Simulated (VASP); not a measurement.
All values below come from PBEsol GGA, VASP's PBE PAW potentials (set 64) (plane waves; VASP 6.6.1).

VASP ran on this input.

**INCAR**
```
# general
SYSTEM  = CdF2
PREC    = Accurate
ENCUT   = 600
LREAL   = .FALSE.
LASPH   = .TRUE.

# electronic loop
EDIFF   = 1E-7
NELM    = 100
ALGO    = Normal
LMAXMIX = 4

# smearing
ISMEAR  = 0
SIGMA   = 0.05

# functional
GGA     = PS

# ions
IBRION  = 2
NSW     = 40
ISIF    = 3
EDIFFG  = -0.01
PSTRESS = 150

# output
LWAVE   = .FALSE.
LCHARG  = .FALSE.
```

### KPOINTS
```
Automatic mesh
0
Gamma
6 6 6
0 0 0
```

POSCAR:
```
CdF2
1
   -0.0000000000     2.6035980159     2.6035980159
    2.6035980159     0.0000000000     2.6035980159
    2.6035980159     2.6035980159    -0.0000000000
Cd F
1 2
Direct
  0.0000000000   1.0000000000   0.0000000000
  0.2500000000   0.2500000000   0.2500000000
  0.7500000000   0.7500000000   0.7500000000
```

POTCAR, in this order: Cd F (PBE.64 set). Program: vasp_std.

Predict the energy per atom (σ→0), without the pressure–volume term.

The energy per atom (σ→0) is -3.806 eV/atom.

### OSZICAR
```
...
DAV:   8    -0.114241403836E+02    0.71422E-02   -0.11565E-01   573   0.391E+00    0.592E-01
DAV:   9    -0.114170966897E+02    0.70437E-02   -0.30650E-02   672   0.265E+00    0.781E-02
DAV:  10    -0.114176269687E+02   -0.53028E-03   -0.28993E-03   546   0.560E-01    0.777E-02
DAV:  11    -0.114176808733E+02   -0.53905E-04   -0.56503E-05   595   0.812E-02    0.277E-02
DAV:  12    -0.114176943499E+02   -0.13477E-04   -0.27935E-05   563   0.484E-02    0.181E-02
DAV:  13    -0.114176967635E+02   -0.24136E-05   -0.58803E-06   569   0.284E-02    0.437E-03
DAV:  14    -0.114176967731E+02   -0.95438E-08   -0.32355E-07   525   0.885E-03
   1 F= -.81129935E+01 E0= -.81129935E+01  d E =-.811299E+01
```

The compound is CdF2 in the fluorite structure. It was relaxed first under an external pressure of 15 GPa. With PSTRESS set, F and E0 in the last line of OSZICAR include the pressure–volume term, so they are enthalpies; the DAV lines give the energy without it.
